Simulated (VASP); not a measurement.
# Cd2O3 (P-3m1) in VASP: a series of runs, part 2 of 2

VASP 6.6.1.

## 4. Single point, PBE

INCAR

```
ALGO = Fast ; EDIFF = 1E-6
ENCUT = 520 ; GGA = PE
ISIF = 2 ; ISMEAR = 0
LASPH = True ; LCHARG = False
LREAL = False ; LWAVE = False
NBANDS = 29 ; NELM = 100
PREC = Accurate ; SIGMA = 0.1
```

KPOINTS

```
k-points
0
Gamma
  12 12 6
```

POSCAR

```
Cd2O3
1.0
    3.5413154152      0.0000000000      0.0000000000
   -1.7706577076      3.0668691124      0.0000000000
    0.0000000000      0.0000000000      6.1543269165
Cd O
2 3
Direct
    0.3333333333      0.6666666667      0.2231066845
    0.6666666667      0.3333333333      0.7768933155
    0.0000000000      0.0000000000      0.0000000000
    0.3333333333      0.6666666667      0.6493652872
    0.6666666667      0.3333333333      0.3506347128
```

Potentials or basis: VASP PAW PBE potentials, release 64 (Cd, O).

The run is started by

```console
> cat potpaw_PBE.64/Cd/POTCAR potpaw_PBE.64/O/POTCAR > POTCAR
> mpirun -np 1 vasp_std > vasp.out
```

OUTCAR:

```text
EDIFF = 1E-6
   ENCUT = 520
   GGA = PE
   ISIF = 2
   ISMEAR = 0
   LASPH = True
   LREAL = False
   NELM = 100
   PREC = Accurate

 ion  position               nearest neighbor table
   1  0.333  0.667  0.223-   5 2.19   5 2.19   5 2.19   3 2.46   3 2.46   3 2.46   4 2.62   2 3.42
                             2 3.42   2 3.42
   2  0.667  0.333  0.777-   4 2.19   4 2.19   4 2.19   3 2.46   3 2.46   3 2.46   5 2.62   1 3.42
                             1 3.42   1 3.42
   3  0.000  0.000  0.000-   1 2.46   2 2.46   2 2.46   1 2.46   2 2.46   1 2.46
   4  0.333  0.667  0.649-   2 2.19   2 2.19   2 2.19   1 2.62
   5  0.667  0.333  0.351-   1 2.19   1 2.19   1 2.19   2 2.62

  LATTYP: Found a hexagonal cell.
 ALAT       =     3.5413154152
 C/A-ratio  =     1.7378646618

  Lattice vectors:

 A1 = (   3.5413154152,   0.0000000000,   0.0000000000)
 A2 = (  -1.7706577076,   3.0668691124,   0.0000000000)
 A3 = (   0.0000000000,   0.0000000000,   6.1543269165)

Analysis of symmetry for initial positions (statically):
=====================================================================
 Subroutine PRICEL returns:
 Original cell was already a primitive cell.

 Routine SETGRP: Setting up the symmetry group for a
 hexagonal supercell.

 Subroutine GETGRP returns: Found 12 space group operations
 (whereof 12 operations were pure point group operations)
 out of a pool of 24 trial point group operations.

The static configuration has the point symmetry D_3d.

Analysis of symmetry for dynamics (positions and initial velocities):
=====================================================================
 Subroutine PRICEL returns:
 Original cell was already a primitive cell.

 Routine SETGRP: Setting up the symmetry group for a
 hexagonal supercell.

 Subroutine GETGRP returns: Found 12 space group operations
 (whereof 12 operations were pure point group operations)
 out of a pool of 24 trial point group operations.

The dynamic configuration has the point symmetry D_3d.

 Subroutine INISYM returns: Found 12 space group operations
 (whereof 12 operations are pure point group operations),
 and found     1 'primitive' translations

----------------------------------------------------------------------------------------

                                     Primitive cell

  volume of cell :      66.8406

  direct lattice vectors                    reciprocal lattice vectors
     3.541315415  0.000000000  0.000000000     0.282380947  0.163032716  0.000000000
    -1.770657708  3.066869112  0.000000000     0.000000000  0.326065431  0.000000000
     0.000000000  0.000000000  6.154326916     0.000000000  0.000000000  0.162487306

  length of vectors
     3.541315415  3.541315415  6.154326916     0.326065431  0.326065431  0.162487306

  position of ions in fractional coordinates (direct lattice)
     0.333333333  0.666666667  0.223106685
     0.666666667  0.333333333  0.776893315
     0.000000000  0.000000000  0.000000000
     0.333333333  0.666666667  0.649365287
     0.666666667  0.333333333  0.350634713

  ion indices of the primitive-cell ions
   primitive index   ion index
                 1           1
                 2           2
[... 31 lines left out ...]
            Coordinates               Weight
  0.000000  0.000000  0.000000      1.000000
  0.083333 -0.000000  0.000000      6.000000
  0.166667  0.000000  0.000000      6.000000
  0.250000  0.000000  0.000000      6.000000
  0.333333  0.000000  0.000000      6.000000
  0.416667 -0.000000  0.000000      6.000000
[... 16 lines left out ...]
  0.166667  0.000000  0.166667      6.000000
  0.000000  0.166667  0.166667      6.000000
 [... further k-points ...]
   k-points           NKPTS =    100   k-points in BZ     NKDIM =    100   number of bands    NBANDS=     29
   number of dos      NEDOS =    301   number of ions     NIONS =      5
   total plane-waves  NPLWV =  37632
   dimension x,y,z NGX =    28 NGY =   28 NGZ =   48
   dimension x,y,z NGXF=    56 NGYF=   56 NGZF=   96
   ions per type =               2   3
   NGX,Y,Z   is equivalent  to a cutoff of  13.14, 13.14, 12.97 a.u.
   NGXF,Y,Z  is equivalent  to a cutoff of  26.29, 26.29, 25.93 a.u.
 SYSTEM =  unknown system
   PREC   = accura    normal or accurate (medium, high low for compatibility)
   ISTART =      0    job   : 0-new  1-cont  2-samecut
   ICHARG =      2    charge: 1-file 2-atom 10-const
   ISPIN  =      1    spin polarized calculation?
   LNONCOLLINEAR =      F non collinear calculations
   LSORBIT =      F    spin-orbit coupling
   LASPH  =      T    aspherical Exc in radial PAW
   ENCUT  =  520.0 eV  38.22 Ry    6.18 a.u.   6.58  6.58 11.44*2*pi/ulx,y,z
   NELM   =    100;   NELMIN=  2; NELMDL= -5     # of ELM steps
   EDIFF  = 0.1E-05   stopping-criterion for ELM
   LREAL  =      F    real-space projection
   EDIFFG = 0.1E-04   stopping-criterion for IOM
   NSW    =      0    number of steps for IOM
   IBRION =     -1    ionic relax: 0-MD 1-quasi-New 2-CG
   NFREE  =      0    steps in history (QN), initial steepest desc. (CG)
   ISIF   =      2    stress and relaxation
   ISYM   =      2    0-nonsym 1-usesym 2-fastsym
   POTIM  = 0.5000    time-step for ionic-motion
   TEBEG  =    0.0;   TEEND  =   0.0 temperature during run
   PSTRESS=    0.0 pullay stress
   NELECT =      42.0000    total number of electrons
   NUPDOWN=      -1.0000    fix difference up-down
   EMIN   =  10.00;   EMAX   =-10.00  energy-range for DOS
   EFERMI =   0.00;   METHOD = LEGACY
   ISMEAR =     0;   SIGMA  =   0.10  broadening in eV -4-tet -1-fermi 0-gaus
   EFERMI_NEDOS =   21; number of points for ismear=-14 and -15
   IALGO  =     68    algorithm
   IMIX   =      4    mixing-type and parameters
     AMIX     =   0.40;   BMIX     =  1.00
     AMIX_MAG =   1.60;   BMIX_MAG =  1.00
  volume/ion in A,a.u.               =      13.37        90.21
  Fermi-wavevector in a.u.,A,eV,Ry     =   1.402204  2.649781 26.751440  1.966175
  Thomas-Fermi vector in A             =   2.524989
   LORBIT       =      0    0 simple, 1 ext, 2 COOP (PROOUT), +10 PAW based schemes
   GGA     = PE    functional components
   LHFCALC =     F    Hartree Fock is set to
   AEXX    =    0.0000 exact exchange contribution
   IVDW    =     0    specifies the selected vdW correction
   LEPSILON=     F    determine dielectric tensor
   LRPA    =     F    only Hartree local field effects (RPA)
 non-spin polarized calculation
 RMM-DIIS sequential band-by-band and
 Gauss-broadening in eV      SIGMA  =   0.10
  energy-cutoff  :      520.00
  volume of cell :       66.84
 maximum number of plane-waves:      1829
 NGX is ok and might be reduce to    28
   NGX = 13   NGY = 13   NGZ = 23

 number of electron      42.0000007 magnetization

 Free energy of the ion-electron system (eV)
  ---------------------------------------------------
  ext. energy  EPLUGINS =         0.00000000
  ---------------------------------------------------
  free energy    TOTEN  =       -18.19842730 eV

  energy without entropy =      -18.15367648  energy(sigma->0) =      -18.17605189

 E-fermi :   0.6377     XC(G=0): -10.9628

 val. band max:        0.6366221200   @ k =   0.0833   0.0833   0.0000
 cond. band min:       0.6378743262   @ k =   0.4167  -0.0000   0.1667
 fundamental gap:      0.0012522062
 Fermi energy:         0.6377281581

 k-point     1 :       0.0000    0.0000    0.0000
  band No.  band energies     occupation
      1     -16.6066      2.00000
      2     -15.5736      2.00000
      3     -15.5510      2.00000
      4      -6.4208      2.00000
      5      -6.4208      2.00000
      6      -6.2409      2.00000
[... 757 lines left out ...]
     28      13.2251      0.00000
     29      14.2309      0.00000

 [... further k-points ...]

------------------------ aborting loop because EDIFF is reached ----------------------------------------

  FORCE on cell =-STRESS in cart. coord.  units (eV):
  Direction    XX          YY          ZZ          XY          YZ          ZX
  --------------------------------------------------------------------------------------
  -------------------------------------------------------------------------------------
  Total        0.7195670      0.7195670      0.3437162      0.0000000     -0.0000000     -0.0000000
  in kB       17.2481046     17.2481046      8.2389186      0.0000000     -0.0000000     -0.0000000
  external PRESSURE =      14.2450426 kB  Pullay stress =       0.0000000 kB

 VOLUME and BASIS-vectors are now :
 -----------------------------------------------------------------------------
  energy-cutoff  :      520.00
  volume of cell :       66.84
      direct lattice vectors                 reciprocal lattice vectors
     3.541315415  0.000000000  0.000000000     0.282380947  0.163032716  0.000000000
    -1.770657708  3.066869112  0.000000000     0.000000000  0.326065431  0.000000000
     0.000000000  0.000000000  6.154326916     0.000000000  0.000000000  0.162487306

 POSITION                                       TOTAL-FORCE (eV/Angst)
 -----------------------------------------------------------------------------------
     -0.00000      2.04458      1.37307         0.000000      0.000000     -0.046672
      1.77066      1.02229      4.78126        -0.000000     -0.000000      0.046672
      0.00000      0.00000      0.00000         0.000000      0.000000      0.000000
     -0.00000      2.04458      3.99641        -0.000000      0.000000     -0.083566
      1.77066      1.02229      2.15792         0.000000     -0.000000      0.083566
 -----------------------------------------------------------------------------------
    total drift:                                0.000000      0.000000      0.000000

  FREE ENERGIE OF THE ION-ELECTRON SYSTEM (eV)
  ---------------------------------------------------
  free  energy   TOTEN  =       -18.1984273027 eV

  energy  without entropy=      -18.1536764834  energy(sigma->0) =      -18.17605189
```

OSZICAR:

```text
N       E                     dE             d eps       ncg     rms          rms(c)
DAV:   1     0.334609634582E+03    0.33461E+03   -0.22789E+04  5800   0.146E+03
DAV:   2    -0.258953236573E+01   -0.33720E+03   -0.32486E+03  6509   0.379E+02
DAV:   3    -0.216864741295E+02   -0.19097E+02   -0.18821E+02  6738   0.952E+01
DAV:   4    -0.218322310581E+02   -0.14576E+00   -0.14566E+00  6113   0.859E+00
DAV:   5    -0.218328753348E+02   -0.64428E-03   -0.64423E-03  6621   0.520E-01    0.151E+01
RMM:   6    -0.188223274953E+02    0.30105E+01   -0.12707E+01  5830   0.199E+01    0.183E+01
RMM:   7    -0.184676264591E+02    0.35470E+00   -0.11474E+00  5929   0.781E+00    0.943E+00
RMM:   8    -0.187088979648E+02   -0.24127E+00   -0.72517E-01  6485   0.448E+00    0.797E+00
RMM:   9    -0.182270067399E+02    0.48189E+00   -0.24023E-01  5910   0.323E+00    0.223E+00
RMM:  10    -0.182060252975E+02    0.20981E-01   -0.79832E-02  6161   0.152E+00    0.104E+00
RMM:  11    -0.182068417330E+02   -0.81644E-03   -0.14888E-02  6272   0.686E-01    0.773E-01
RMM:  12    -0.181991429303E+02    0.76988E-02   -0.33996E-03  6404   0.353E-01    0.290E-01
RMM:  13    -0.181983987297E+02    0.74420E-03   -0.73478E-04  6654   0.144E-01    0.636E-02
RMM:  14    -0.181984355885E+02   -0.36859E-04   -0.20796E-04  6704   0.812E-02    0.418E-02
RMM:  15    -0.181984312212E+02    0.43673E-05   -0.31917E-05  6585   0.371E-02    0.204E-02
RMM:  16    -0.181984271414E+02    0.40798E-05   -0.14583E-05  5809   0.198E-02    0.581E-03
RMM:  17    -0.181984273027E+02   -0.16125E-06   -0.13221E-06  4616   0.674E-03
   1 F= -.18198427E+02 E0= -.18176052E+02  d E =-.447508E-01
```

Wall time 2.2 min (1 thread of AMD EPYC 9R14 (Zen 4), shared host); peak memory 0.27 GiB.

What came out:

```
Free energy            : -18.1984 eV
Pressure               : 1.4 GPa
Largest force          : 0.084 eV/Å
Band gap on the k mesh : none (metal or under the smearing width)
```

Forces on the atoms (eV/Å):
```
Cd   0.000  0.000 -0.047
Cd   0.000  0.000  0.047
O    0.000  0.000  0.000
O    0.000  0.000 -0.084
O    0.000  0.000  0.084
```

Levels at points of the mesh, in eV from the Fermi level:
```csv
k point,band 19,band 20,band 21,band 22,band 23,band 24
"(0.00, 0.00, 0.00)",-0.47,-0.19,0.21,0.21,1.91,6.44
"(0.50, 0.00, 0.00)",-0.73,-0.64,-0.10,-0.09,5.72,6.84
"(0.00, 0.00, 0.50)",-0.05,-0.05,-0.01,-0.01,3.41,4.80
"(0.50, 0.00, 0.50)",-1.35,-0.55,0.12,0.23,5.85,6.97
```

## 5. Overview

| task | cell | k mesh | cutoff (eV) | gap on the mesh (eV) | pressure (GPa) | largest force (eV/Å) |
| --- | --- | --- | --- | --- | --- | --- |
| single point | P-3m1, 13.35 Å³/atom | 6 × 6 × 4 | 520 | none | 1.5 | 0.08 |
| relaxation of cell and atoms | relaxed | 6 × 6 × 4 | 600 | none | 0.1 | 0.02 |
| single point | P-3m1, 13.37 Å³/atom | 12 × 12 × 6 | 520 | none | 1.4 | 0.08 |

Alike in all rows: level PBE; potentials or basis VASP PAW PBE potentials, release 64 (Cd, O); no spin polarisation; smearing gaussian 0.1 eV.

Absolute energies hang on the potentials; compare differences alone.
